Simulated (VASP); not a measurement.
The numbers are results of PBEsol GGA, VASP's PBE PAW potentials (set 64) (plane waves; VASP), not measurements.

Input for VASP

**KPOINTS**
```
Automatic mesh
0
Gamma
9 9 1
0 0 0
```

INCAR:
```
ISMEAR=1   # Methfessel-Paxton
EDIFFG=-0.03
LASPH=.True.   # aspherical one-centre terms
SYSTEM=W(100) slab
LCHARG=.False.
NELMIN=4
ENCUT=400
ALGO=Normal
DIPOL=0.5 0.5 0.5
LMAXMIX=6   # l cut-off of mixed one-centre charges
ISIF=2   # forces and stress, cell fixed
PREC=Normal
IDIPOL=3
LREAL=.False.
GGA=PS
EDIFF=1E-5   # SCF stop (eV)
LDIPOL=.True.
IBRION=2   # conjugate gradients
SIGMA=0.1   # width (eV)
LWAVE=.True.
NSW=50   # most ionic steps
NELM=100   # most electronic steps
```

POSCAR:
```
W(100) slab
1.0
  3.1572110113   0.0000000000   0.0000000000
  0.0000000000   3.1572110113   0.0000000000
  0.0000000000   0.0000000000  24.4583941637
W
6
Cart
  1.5786055056   0.0000000000   8.2826884332
  0.0000000000   1.5786055056   9.8612821093
  1.5786055056   0.0000000000  11.4399002438
  0.0000000000   1.5786055056  13.0184939199
  1.5786055056   0.0000000000  14.5971120544
  0.0000000000   1.5786055056  16.1757057305
```

POTCAR, in this order: W_sv (PBE.64 set). Program: vasp_std.

Unless said otherwise, spin-orbit coupling is left out, though it shifts the bands of the heavy elements here.

### Question
Predict the energy per atom (σ→0), band gap (on the k-mesh).

### Answer

| Quantity | Value |
|---|---|
| energy per atom (σ→0) | -12.903 eV/atom |
| band gap (on the k-mesh) | none (metal, semimetal or under 0.01 eV) |

File OSZICAR:
```
...
   8 F= -.77421415E+02 E0= -.77420624E+02  d E =-.816438E-03
       N       E                     dE             d eps       ncg     rms          rms(c)
DAV:   1    -0.774209868096E+02    0.42918E-03   -0.32264E-02  1626   0.193E+00    0.569E-02
DAV:   2    -0.774214559491E+02   -0.46914E-03   -0.51582E-03  1528   0.395E-01    0.470E-02
DAV:   3    -0.774214564751E+02   -0.52600E-06   -0.24193E-04  1900   0.123E-01    0.363E-02
DAV:   4    -0.774214539375E+02    0.25376E-05   -0.14474E-04  1550   0.106E-01    0.235E-02
DAV:   5    -0.774214457824E+02    0.81551E-05   -0.58537E-05  1452   0.564E-02
   9 F= -.77421446E+02 E0= -.77420714E+02  d E =-.311478E-04
```

The cell is a thin slab with vacuum, built from W (bcc): (100) face.
